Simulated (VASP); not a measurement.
These are PBEsol GGA, VASP's PBE PAW potentials (set 64) (plane waves; VASP) values and carry that method's errors.

VASP ran on this input.

INCAR:
```
ISIF  =  3   # ions, shape and volume
ALGO  =  Normal   # blocked Davidson
GGA  =  PS   # PBEsol
SYSTEM  =  ZnS
NSW  =  40   # most ionic steps
LASPH  =  .TRUE.   # aspherical one-centre terms
LWAVE  =  .FALSE.
SIGMA  =  0.05
EDIFF  =  1E-6   # SCF stop (eV)
IBRION  =  2   # conjugate gradients
LREAL  =  .FALSE.   # projection in real space or not
PREC  =  Accurate
LMAXMIX  =  4
NELM  =  100
LCHARG  =  .FALSE.
PSTRESS  =  450   # kbar
ISMEAR  =  0   # Gaussian
ENCUT  =  500   # plane-wave cut-off (eV)
EDIFFG  =  -0.02
```

### KPOINTS
```
Automatic mesh
0
Gamma
9 9 9
0 0 0
```

File POSCAR:
```
ZnS
1
    0.0000000000     2.4286863390     2.4286863390
    2.4286863390    -0.0000000000     2.4286863390
    2.4286863390     2.4286863390     0.0000000000
Zn S
1 1
Direct
  0.0000000000   1.0000000000   1.0000000000
  0.2500000000   0.2500000000   0.2500000000
```

POTCAR, in this order: Zn S (PBE.64 set). Program: vasp_std.

Task: Estimate the energy per atom (σ→0).

Result: 
| Item | Result |
|---|---|
| energy per atom (σ→0) | -3.264 eV/atom |

**OSZICAR**
```
...
DAV:   7    -0.653618127496E+01    0.35547E-01   -0.65116E-01   975   0.106E+01    0.435E+00
DAV:   8    -0.652981147603E+01    0.63698E-02   -0.13267E-02  1258   0.252E+00    0.107E+00
DAV:   9    -0.652843505319E+01    0.13764E-02   -0.31079E-03  1030   0.765E-01    0.108E-01
DAV:  10    -0.652841100419E+01    0.24049E-04   -0.28435E-04  1076   0.254E-01    0.105E-01
DAV:  11    -0.652843443229E+01   -0.23428E-04   -0.26009E-05   960   0.888E-02    0.666E-02
DAV:  12    -0.652842807324E+01    0.63590E-05   -0.31402E-05  1367   0.132E-01    0.151E-02
DAV:  13    -0.652842822704E+01   -0.15380E-06   -0.32520E-06   890   0.185E-02
   1 F= 0.15187981E+01 E0= 0.15187981E+01  d E =0.151880E+01
```

The structure was generated: ZnS was put into the zinc blende type (F-43m), a known phase at ambient pressure. At the pressure set here, real ZnS takes the rock salt type instead, so this is a compressed metastable phase. It was relaxed first under an external pressure of 45 GPa. With PSTRESS set, F and E0 in the last OSZICAR line include the pressure–volume term, so they are enthalpies per cell. The energy in the table leaves that term out and follows from the last DAV line.
